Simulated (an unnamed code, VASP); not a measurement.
# Al (Al wire along [100], 5 atoms a period): VASP beside the unnamed code, part 2 of 2

One calculation is typed for both programs; each brings its own data sets. How far apart do they land? Of the first pair: The structure shown is the start of the unnamed-code relaxation below; VASP solves that cell, so the two are compared at the walk's first step.

VASP 6.6.1 and the unnamed code.

So far: Set-up; the unnamed code: relaxation, PBE; VASP: single point, PBE, start cell, pair 1.

### Step 3. VASP: single point, PBE, start cell, pair 1 (continued)

Level of this step: PBE; plane waves and PAW (Al) (VASP).

Numbers of over 12 decimals in the logs are rounded to 6 here.

OUTCAR, selected parts (step 3):

```text
ion  position               nearest neighbor table
   1  0.500  0.500  0.000-   2 2.86   3 2.86   4 2.86   5 2.86   2 2.86   3 2.86   4 2.86   5 2.86

  LATTYP: Found a simple tetragonal cell.
 ALAT       =    10.8400000000
 C/A-ratio  =     0.3726937269

 Subroutine GETGRP returns: Found 16 space group operations
 (whereof 16 operations were pure point group operations)

The static configuration has the point symmetry D_4h.

 Found     11 irreducible k-points:

   k-points           NKPTS =     11   k-points in BZ     NKDIM =     11   number of bands    NBANDS=     13

   dimension x,y,z NGX =    72 NGY =   72 NGZ =   28
   dimension x,y,z NGXF=   144 NGYF=  144 NGZF=   56

   ENCUT  =  400.0 eV  29.40 Ry    5.42 a.u.  17.68 17.68  6.59*2*pi/ulx,y,z

   NELECT =      15.0000    total number of electrons

 k-points in reciprocal lattice and weights: Automatic mesh
   0.00000000  0.00000000  0.00000000       0.050
   0.00000000  0.00000000  0.05000000       0.100
   0.00000000  0.00000000  0.10000000       0.100
   0.00000000  0.00000000  0.15000000       0.100
   0.00000000  0.00000000  0.20000000       0.100
   0.00000000  0.00000000  0.25000000       0.100
   0.00000000  0.00000000  0.30000000       0.100
   0.00000000  0.00000000  0.35000000       0.100
   0.00000000  0.00000000  0.40000000       0.100
   0.00000000  0.00000000  0.45000000       0.100
   0.00000000  0.00000000  0.50000000       0.050

 average (electrostatic) potential at core
       1 -82.3655       2 -82.7409       3 -82.7409       4 -82.7409       5 -82.7409

 E-fermi :  -2.1478

 k-point     1 :       0.0000    0.0000    0.0000
  band No.  band energies     occupation
    ...
      2      -6.9286      2.00000
      3      -6.9286      2.00000
      4      -4.3647      2.00000
      5      -3.6619      2.00000
      6      -2.8048      2.00000
      7      -1.9622      0.04773
      8      -1.3809      0.00000
      9      -1.3809      0.00000
     10      -0.1109      0.00000
     11       0.3416      0.00000
    ...

 k-point     2 :       0.0000    0.0000    0.0500
  band No.  band energies     occupation
    ...
      3      -6.9094      2.00000
      4      -4.3461      2.00000
      5      -3.6560      2.00000
      6      -2.7887      1.99999
      7      -2.2500      1.77057
      8      -1.3660      0.00000
      9      -1.3660      0.00000
     10       0.2197      0.00000
     11       0.3103      0.00000
     12       0.3103      0.00000
    ...

 k-point     3 :       0.0000    0.0000    0.1000
  band No.  band energies     occupation
    ...
      3      -6.8520      2.00000
      4      -4.2909      2.00000
      5      -3.6629      2.00000
      6      -2.7944      2.00000
      7      -2.7410      1.99999
      8      -1.3235      0.00000
      9      -1.3235      0.00000
     10       0.0749      0.00000
     11       0.0749      0.00000
     12       0.7088      0.00000
    ...

  Total       -3.3786219     -3.3786219     -3.4652370      0.0000000     -0.0000000      0.0000000
  in kB      -11.4027670    -11.4027670    -11.6950906      0.0000000     -0.0000000      0.0000000
  external PRESSURE =     -11.5002082 kB  Pullay stress =       0.0000000 kB

  energy-cutoff  :      400.00
  volume of cell :      474.72
      direct lattice vectors                 reciprocal lattice vectors
    10.840000000  0.000000000  0.000000000     0.092250923  0.000000000  0.000000000
     0.000000000 10.840000000  0.000000000     0.000000000  0.092250923  0.000000000
     0.000000000  0.000000000  4.040000000     0.000000000  0.000000000  0.247524752

 POSITION                                       TOTAL-FORCE (eV/Angst)
 -----------------------------------------------------------------------------------
      5.42000      5.42000      0.00000        -0.000000     -0.000000      0.000000
      3.40000      5.42000      2.02000         0.715365     -0.000000     -0.000000
      5.42000      3.40000      2.02000        -0.000000      0.715365      0.000000
      5.42000      7.44000      2.02000        -0.000000     -0.715365     -0.000000
      7.44000      5.42000      2.02000        -0.715365     -0.000000      0.000000
 -----------------------------------------------------------------------------------
    total drift:                                0.000000     -0.000000     -0.000000

  FREE ENERGIE OF THE ION-ELECTRON SYSTEM (eV)
  ---------------------------------------------------
  free  energy   TOTEN  =       -13.3732700965 eV

  energy  without entropy=      -13.3455448500  energy(sigma->0) =      -13.35940747

 total charge
# of ion       s       p       d       tot
------------------------------------------
    1        0.451   0.318   0.000   0.769
    2        0.539   0.215   0.000   0.754
    3        0.539   0.215   0.000   0.754
    4        0.539   0.215   0.000   0.754
    5        0.539   0.215   0.000   0.754
--------------------------------------------------
tot          2.607   1.178   0.000   3.785

[... 3 further parts left out ...]
```

This run has no spin polarisation. Its electron count is odd, so without a moment it is a metal by construction.

### Step 4. Differences

Known differences besides the potentials themselves: the cutoff is 420 eV in the unnamed code and 400 eV in VASP. Total energies have different zeros and are not compared.

Forces (eV/Å; atoms numbered as in POSCAR):

```tsv
atom	unnamed code x, y, z	VASP x, y, z
Al1	0.000, 0.000, 0.000	0.000, 0.000, 0.000
Al2	0.713, 0.000, 0.000	0.715, 0.000, 0.000
Al3	0.000, 0.713, 0.000	0.000, 0.715, 0.000
Al4	0.000, -0.713, 0.000	0.000, -0.715, 0.000
Al5	-0.713, 0.000, 0.000	-0.715, 0.000, 0.000
```

The forces differ by 1.1 meV/Å r.m.s., which is 0.3 % of the r.m.s. force of 0.369 eV/Å (both taken over all components).

### Step 5. The unnamed code: relaxation, PBE

This run makes the geometry at which the two programs are then compared. The cell compared in this pair holds 440.61 Å³, against 474.72 Å³ for the pair before.

The structure compared here is the end of the unnamed-code relaxation.

This is the run of step 2 again, met here at its other cell.

### Step 6. VASP: single point, PBE, cell relaxed in part, pair 2

The same cell, functional, mesh and smearing now go to VASP, with its own data sets.

Input file INCAR:

```
SYSTEM = Al
PREC = Accurate
ENCUT = 500
EDIFF = 1E-06
NELM = 120
ISMEAR = -1
SIGMA = 0.05
LREAL = .FALSE.
ALGO = Normal
GGA = PE
NBANDS = 13
LORBIT = 11
LWAVE = .FALSE.
LCHARG = .FALSE.
ISIF = 2
LASPH = .TRUE.
GGA_COMPAT = .FALSE.
KPAR = 2
```

Input file POSCAR:

```
Al
1.0
   10.8400000000      0.0000000000      0.0000000000
    0.0000000000     10.8400000000      0.0000000000
    0.0000000000      0.0000000000      3.7496837359
Al
5
Direct
    0.5000000000      0.5000000000      0.0000000000
    0.3203625450      0.5000000000      0.5000000000
    0.5000000000      0.3203625450      0.5000000000
    0.5000000000      0.6796374550      0.5000000000
    0.6796374550      0.5000000000      0.5000000000
```

Input file KPOINTS:

```
Automatic mesh
0
Gamma
1 1 20
0 0 0
```

The projector-augmented-wave data sets are Al (PBE family, release 64).

Launch:

```bash
$ mpirun -np 2 vasp_std
```

Log:

```text
[... set-up lines as in an earlier step ...]
 entering main loop
       N       E                     dE             d eps       ncg     rms          rms(c)
DAV:   1     0.426379214137E+02    0.42638E+02   -0.35933E+03   286   0.678E+02
DAV:   2    -0.120271898725E+02   -0.54665E+02   -0.50916E+02   435   0.101E+02
DAV:   3    -0.151795599142E+02   -0.31524E+01   -0.30252E+01   381   0.262E+01
DAV:   4    -0.152953818401E+02   -0.11582E+00   -0.11566E+00   405   0.659E+00
[...]
DAV:  15    -0.136242111986E+02    0.57046E-05   -0.13064E-04   341   0.538E-02    0.390E-03
DAV:  16    -0.136242478191E+02   -0.36621E-04   -0.21664E-05   322   0.271E-02    0.261E-03
DAV:  17    -0.136242478324E+02   -0.13349E-07   -0.20490E-06   323   0.802E-03
   1 F= -.13624248E+02 E0= -.13614906E+02  d E =-.186837E-01
```

From OUTCAR (step 6):

```text
  Total       -0.4205271     -0.4205271     -0.0497303      0.0000000      0.0000000     -0.0000000
  in kB       -1.5291546     -1.5291546     -0.1808335      0.0000000      0.0000000     -0.0000000
  external PRESSURE =      -1.0797143 kB  Pullay stress =       0.0000000 kB

 POSITION                                       TOTAL-FORCE (eV/Angst)
 -----------------------------------------------------------------------------------
      5.42000      5.42000      0.00000         0.000000      0.000000     -0.000000
      3.47273      5.42000      1.87484         0.000186      0.000000     -0.000000
      5.42000      3.47273      1.87484         0.000000      0.000186     -0.000000
      5.42000      7.36727      1.87484         0.000000     -0.000186      0.000000
      7.36727      5.42000      1.87484        -0.000186     -0.000000      0.000000
 -----------------------------------------------------------------------------------
    total drift:                               -0.000000      0.000000     -0.000000

  FREE ENERGIE OF THE ION-ELECTRON SYSTEM (eV)
  ---------------------------------------------------
  free  energy   TOTEN  =       -13.6242478324 eV

  energy  without entropy=      -13.6055640940  energy(sigma->0) =      -13.61490596

[... 1 part as in an earlier step ...]

[... 2 further parts left out ...]
[key lines of the parts left out:]
E-fermi :  -1.9348
```

### Step 7. Comparison

What differs besides the data sets and the points named for the pairs above, as far as they apply: the cutoff is 420 eV in the unnamed code and 500 eV in VASP; the unnamed code's pressure holds a Pulay correction, VASP's none. Total energies have different zeros and are not compared.

Compared:

```tsv
quantity	unnamed code	VASP	difference
pressure (GPa)	-0.10	-0.11	0.00
```

The largest component of a force difference here is 3 meV/Å.

### Step 8. Results

| Property | Result |
| --- | --- |
| r.m.s. force difference (single point, PBE, start cell, pair 1) | 0.29 % of the r.m.s. force |
| difference in pressure (single point, PBE, cell relaxed in part, pair 2) | 0.0032 GPa |

What this shows: The r.m.s. force difference is 0.29 % of the r.m.s. force (single point, PBE, start cell, pair 1), within the 3 % picked in this series as the mark of a large difference. How closely two codes agree says nothing of how well the functional describes the real material.

[Lines on the potential files, build, host, timing and source positions are cut from VASP's logs without a mark.]

[Logs are printed without paths, hosts, clocks, repeated set-up lines and the standing remarks that a program may print on its own settings, such as how far it seeks lower states.]

[Hosts, paths, dates, database ids (printed as entryN), source tags and the programs' standing remarks are cut or masked in the printed files.]

[VASP runs that did not converge can be left out without a line of their own.]
